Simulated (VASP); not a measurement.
Energy against volume of NbC (rock salt). Calculation: PW91 GGA, VASP's PBE PAW potentials (set 64) (plane waves; VASP). Numerical set-up: 520 eV cut-off, 14×14×14 Γ-centred mesh, first-order Methfessel-Paxton smearing of 0.10 eV, potentials Nb_sv C.

```csv
V (Å³/atom),E (eV/atom)
10.620,-10.22319
10.959,-10.25576
11.298,-10.26605
11.637,-10.25729
```

Question: Fit these four points and predict the energy of the run at 11.976 Å³/atom.

Answer: A cubic in V^(−2/3), the third-order Birch-Murnaghan form, passes through the four points with V0 = 11.30 Å³/atom and B0 = 299 GPa, and gives -10.2322 eV/atom there. The run gave -10.2323 eV/atom, -0.0 meV/atom from the fit; all five points give B0 = 299 GPa.

The compound is NbC in the rock salt structure. It was relaxed first.
